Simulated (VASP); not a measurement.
Here is the system:

```
HgS
1.0
    0.00000     2.90413     2.90413
    2.90413     0.00000     2.90413
    2.90413     2.90413     0.00000
Hg S
1 1
Direct
  0.00000   0.00000   0.00000
  0.25000   0.25000   0.25000
```

Calculation: MS2 meta-GGA, VASP's PBE PAW potentials (set 64) (plane waves; VASP 6.6.1). Run with 520 eV cut-off, 11×11×11 Γ-centred mesh, first-order Methfessel-Paxton smearing of 0.10 eV, potentials Hg S.

Q: Give the stress tensor in GPa (positive for a compressed cell).

A: 
```
4.14  0.00  0.00
0.00  4.14  0.00
0.00  0.00  4.14
```
The pressure is its mean diagonal, 4.14 GPa.

The compound is HgS in the zinc blende structure, metacinnabar; cinnabar is the stable form. This cell is one point of a volume scan, at 0.94 of the reference volume.
